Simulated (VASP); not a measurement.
A 63-atom supercell of Si (diamond) holds Ga on the Si site with a neighbouring Si vacancy in charge state +0. It is relaxed with PBE for each of two spin states, and HSE06 energies are then computed at these fixed geometries, with the total moment held at 1 and at 3 μB. Calculation: HSE06 screened hybrid, VASP's PBE PAW potentials (set 64) (plane waves; VASP 6.6.1). Settings: PREC = Normal, LREAL = Auto, ISYM = 0, EDIFF = 1E-5, 400 eV cut-off, 1×1×1 Γ-centred mesh, Gaussian smearing of 0.050 eV, potentials Si Ga.

The supercell is sampled at Γ alone, which is coarse: total energies, pressure and levels can be off, energies of defects by several tenths of an eV.

Which spin state lies lower, and by how much?

The state with 1 μB lies lower, by 0.80 eV.

The cell is a supercell with a defect, built from Si (diamond). The cell's shape and the atoms' positions in each spin state come from PBE; the HSE06 energies are single points there, without further relaxation.
